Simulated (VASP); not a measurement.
A convergence study with VASP on W (bcc): one setting is varied, all else stays as given below, so the limit is that of these other settings. Each run relaxes cell and ions from the cell shown. The basis is that of the starting cell, so low cut-offs carry a Pulay error.

```yaml
crystal:
  lattice:
    - [-1.58000, 1.58000, 1.58000]
    - [1.58000, -1.58000, 1.58000]
    - [1.58000, 1.58000, -1.58000]
  atoms:
    - { symbol: W, position: [0.00000, 0.00000, 0.00000] }
```

All values below come from PBEsol GGA, VASP's PBE PAW potentials (set 64) (plane waves; VASP). The tightest run used: 700 eV cut-off, 14×14×14 Γ-centred mesh, first-order Methfessel-Paxton smearing of 0.10 eV, potentials W_sv.

```
setting      relaxed volume (Å³/atom)  E (eV/atom)  plane waves
-----------  ------------------------  -----------  -----------
ENCUT = 200                    15.429     -13.8087          116
ENCUT = 250                    15.701     -13.8008          150
ENCUT = 300                    15.705     -13.7969          196
```

**Question.** These are the cheaper rows. Estimate the results at ENCUT = 700, and how far the last row shown lies from them.

**Answer.** 
```
quantity                  tightest run  last row shown is off by
------------------------  ------------  ------------------------
relaxed volume (Å³/atom)        15.751                    -0.046
E (eV/atom)                   -13.7957                   -0.0012
```

The compound is W in the bcc structure.
